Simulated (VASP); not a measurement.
All values below come from PBE GGA, VASP's PBE PAW potentials (set 64) (plane waves; VASP).

VASP input:

KPOINTS:
```
Automatic mesh
0
Gamma
12 12 12
0 0 0
```

File POSCAR:
```
BN
1
    0.0000000000     1.8314930000     1.8314930000
    1.8314930000     0.0000000000     1.8314930000
    1.8314930000     1.8314930000     0.0000000000
B N
1 1
Direct
  0.0000000000   0.0000000000   0.0000000000
  0.7500000000   0.7500000000   0.7500000000
```

INCAR:
```
ALGO  =  Normal
EDIFF  =  1E-6
ENCUT  =  400
GGA  =  PE
ISIF  =  2
ISMEAR  =  0
LASPH  =  .TRUE.
LCHARG  =  .FALSE.
LREAL  =  .FALSE.
LWAVE  =  .FALSE.
NELM  =  100
PREC  =  Accurate
SIGMA  =  0.01
SYSTEM  =  BN
```

POTCAR, in this order: B N (PBE.64 set). Program: vasp_std.

Output

**OUTCAR**
```
 ion  position               nearest neighbor table
   1  0.000  0.000  0.000-   2 1.59   2 1.59   2 1.59   2 1.59
   2  0.750  0.750  0.750-   1 1.59   1 1.59   1 1.59   1 1.59
  LATTYP: Found a face centered cubic cell.
 ALAT       =     3.6629860000
 Subroutine PRICEL returns:
 Original cell was already a primitive cell.
 Subroutine GETGRP returns: Found 24 space group operations
The static configuration has the point symmetry T_d .
The dynamic configuration has the point symmetry T_d .
 Subroutine INISYM returns: Found 24 space group operations
 Subroutine IBZKPT returns following result:
 Found     72 irreducible k-points:

 Following reciprocal coordinates:
            Coordinates               Weight
  0.000000  0.000000  0.000000      1.000000
  0.083333  0.000000  0.000000      8.000000
  0.166667  0.000000  0.000000      8.000000
  0.250000  0.000000  0.000000      8.000000
  0.333333  0.000000  0.000000      8.000000
  0.416667  0.000000  0.000000      8.000000
  0.500000  0.000000  0.000000      4.000000
  0.083333  0.083333  0.000000      6.000000
  0.166667  0.083333  0.000000     24.000000
  0.250000  0.083333  0.000000     24.000000
  0.333333  0.083333  0.000000     24.000000
  0.416667  0.083333  0.000000     24.000000
  0.500000  0.083333  0.000000     24.000000
 -0.416667  0.083333  0.000000     24.000000
 -0.333333  0.083333  0.000000     24.000000
 -0.250000  0.083333  0.000000     24.000000
 -0.166667  0.083333  0.000000     24.000000
 -0.083333  0.083333  0.000000     12.000000
  0.166667  0.166667  0.000000      6.000000
  0.250000  0.166667  0.000000     24.000000
  0.333333  0.166667  0.000000     24.000000
  0.416667  0.166667  0.000000     24.000000
  0.500000  0.166667  0.000000     24.000000
 -0.416667  0.166667  0.000000     24.000000
 -0.333333  0.166667  0.000000     24.000000
 -0.250000  0.166667  0.000000     24.000000
 -0.166667  0.166667  0.000000     12.000000
  0.250000  0.250000  0.000000      6.000000
  0.333333  0.250000  0.000000     24.000000
  0.416667  0.250000  0.000000     24.000000
  0.500000  0.250000  0.000000     24.000000
 -0.416667  0.250000  0.000000     24.000000
 -0.333333  0.250000  0.000000     24.000000
 -0.250000  0.250000  0.000000     12.000000
  0.333333  0.333333  0.000000      6.000000
  0.416667  0.333333  0.000000     24.000000
  0.500000  0.333333  0.000000     24.000000
 -0.416667  0.333333  0.000000     24.000000
 -0.333333  0.333333  0.000000     12.000000
  0.416667  0.416667  0.000000      6.000000
...
   k-points           NKPTS =     72   k-points in BZ     NKDIM =     72   number of bands    NBANDS=      8
   number of dos      NEDOS =    301   number of ions     NIONS =      2
   total plane-waves  NPLWV =   5832
   dimension x,y,z NGX =    18 NGY =   18 NGZ =   18
   dimension x,y,z NGXF=    36 NGYF=   36 NGZF=   36
   ions per type =               1   1
   PREC   = accura    normal or accurate (medium, high low for compatibility)
   ISTART =      0    job   : 0-new  1-cont  2-samecut
   ICHARG =      2    charge: 1-file 2-atom 10-const
   ISPIN  =      1    spin polarized calculation?
   LNONCOLLINEAR =      F non collinear calculations
   LSORBIT =      F    spin-orbit coupling
   INIWAV =      1    electr: 0-lowe 1-rand  2-diag
   ENCUT  =  400.0 eV  29.40 Ry    5.42 a.u.   4.22  4.22  4.22*2*pi/ulx,y,z
   NELM   =    100;   NELMIN=  2; NELMDL= -5     # of ELM steps
   EDIFF  = 0.1E-05   stopping-criterion for ELM
   LREAL  =      F    real-space projection
   NLSPLINE    = F    spline interpolate recip. space projectors
   LMAXMIX     =    2 max onsite mixed and CHGCAR
...
```

File OSZICAR:
```
       N       E                     dE             d eps       ncg     rms          rms(c)
DAV:   1     0.592770892867E+00    0.59277E+00   -0.46475E+03  1256   0.812E+02
DAV:   2    -0.182202445393E+02   -0.18813E+02   -0.18340E+02  1608   0.129E+02
DAV:   3    -0.183331801848E+02   -0.11294E+00   -0.11294E+00  1376   0.124E+01
DAV:   4    -0.183332603598E+02   -0.80175E-04   -0.80175E-04  1528   0.293E-01
DAV:   5    -0.183332603862E+02   -0.26357E-07   -0.26357E-07  1288   0.411E-03    0.648E+00
DAV:   6    -0.175121099183E+02    0.82115E+00   -0.34230E+00  1288   0.128E+01    0.324E+00
DAV:   7    -0.174505361803E+02    0.61574E-01   -0.74165E-02  1480   0.267E+00    0.192E+00
DAV:   8    -0.174372144113E+02    0.13322E-01   -0.39871E-02  1328   0.179E+00    0.169E-01
DAV:   9    -0.174373712853E+02   -0.15687E-03   -0.64468E-04  1248   0.239E-01    0.744E-02
DAV:  10    -0.174374570261E+02   -0.85741E-04   -0.14279E-04  1648   0.116E-01    0.151E-02
DAV:  11    -0.174374626499E+02   -0.56238E-05   -0.10170E-05  1344   0.295E-02    0.802E-03
DAV:  12    -0.174374626012E+02    0.48703E-07   -0.17723E-06   632   0.979E-03
   1 F= -.17437463E+02 E0= -.17437463E+02  d E =-.493089E-82
```

### OUTCAR
```
------------------------ aborting loop because EDIFF is reached ----------------------------------------
  FORCE on cell =-STRESS in cart. coord.  units (eV):
  Direction    XX          YY          ZZ          XY          YZ          ZX
  --------------------------------------------------------------------------------------
  Total       -1.3002375     -1.3002375     -1.3002375      0.0000000      0.0000000      0.0000000
  in kB     -169.5459813   -169.5459813   -169.5459813      0.0000000      0.0000000      0.0000000
  external PRESSURE =    -169.5459813 kB  Pullay stress =       0.0000000 kB
  volume of cell :       12.29
      direct lattice vectors                 reciprocal lattice vectors
     0.000000000  1.831493000  1.831493000    -0.273001316  0.273001316  0.273001316
     1.831493000  0.000000000  1.831493000     0.273001316 -0.273001316  0.273001316
     1.831493000  1.831493000  0.000000000     0.273001316  0.273001316 -0.273001316
  FREE ENERGIE OF THE ION-ELECTRON SYSTEM (eV)
  ---------------------------------------------------
  free  energy   TOTEN  =       -17.4374626012 eV

  energy  without entropy=      -17.4374626012  energy(sigma->0) =      -17.43746260
```
(Selected blocks of OUTCAR.)

At this cut-off the stress carries a Pulay error, which pulls relaxed volumes low.

The structure comes from a computed database's BN entry; how it stands against other phases isn't given here. It is zinc-blende (cubic) BN, with the cell stretched beyond its equilibrium size and not relaxed, so much of the negative pressure is real tension and not Pulay error. The run is one of a series of settings (KPOINTS 12×12×12 Γ-centred mesh against the base run), some of them coarse on purpose.
